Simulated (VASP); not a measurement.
## From VASP inputs to the unnamed code: BeI₂ (distorted 1T (CdI2) bulk)

INCAR

```
EDIFF = 1E-7
SIGMA = 0.02
LASPH = .TRUE.
NBANDS = 15
LWAVE = .FALSE.
GGA = PE
ISMEAR = -1
LCHARG = .FALSE.
NELM = 120
NSW = 0
PREC = Accurate
LREAL = .FALSE.
IBRION = -1
ENCUT = 520
ISIF = 2
```

KPOINTS

```
KPOINTS created by Atomic Simulation Environment
0
Gamma
6 6 4
0 0 0
```

POSCAR

```
Be I
 1.0000000000000000
     3.8818999999999999   -0.0001000000000000   -0.0001000000000000
    -1.9410000000000001    3.3887999999999998    0.0027000000000000
    -0.0002000000000000    0.0054000000000000    6.7938999999999998
 Be  I
   1   2
Cartesian
  1.8137624199999998  3.3771514199999997  6.7862991700000004
 -0.1307041200000000  2.2449119000000000  1.5331029899999999
  1.9106980000000000  1.0691270200000000  5.1492010900000000
```

VASP ran with the recommended PBE PAW datasets (16 valence electrons in the cell).

Question: Translate these files to an unnamed-code input.

Answer: 

```yaml
crystal:
  lattice:
    - [3.8819, -0.0001, -0.0001]
    - [-1.941, 3.3888, 0.0027]
    - [-0.0002, 0.0054, 6.7939]
  atoms:
    - { symbol: Be, position: [0.9648, 0.995, 0.9985] }
    - { symbol: I, position: [0.2974, 0.6621, 0.2254] }
    - { symbol: I, position: [0.6494, 0.3143, 0.7578] }
kpoints:
  mp_grid: { grid: [6, 6, 4] }
hamiltonian:
  xc: pbe
scf:
  occupations: { method: fermi_dirac, width: 0.02 }
  n_extra_bands: 4
output:
  forces: true
  stress: true
  eigenvalues: true
```

Other inputs would serve too.

|  | VASP | unnamed code |
| --- | --- | --- |
| gap between bands v and c on the k mesh | 2.23 eV | 2.24 eV |
| least direct gap on the k mesh | 2.84 eV | 2.84 eV |
| pressure | -1.8 GPa | -1.8 GPa |
| largest force | 0.73 eV/Å | 0.73 eV/Å |

Each program uses its own PAW datasets. VASP's cell holds 16 valence electrons and the unnamed code's 36. The unnamed code's stress includes a Pulay correction; VASP's doesn't.

Timing: the PBE single point behind this (3 atoms in its input) took 80 s of wall time on one MPI rank of Intel Xeon Platinum 8488C. Command: `mpirun -np 1 vasp_std`. The host was shared with other jobs.
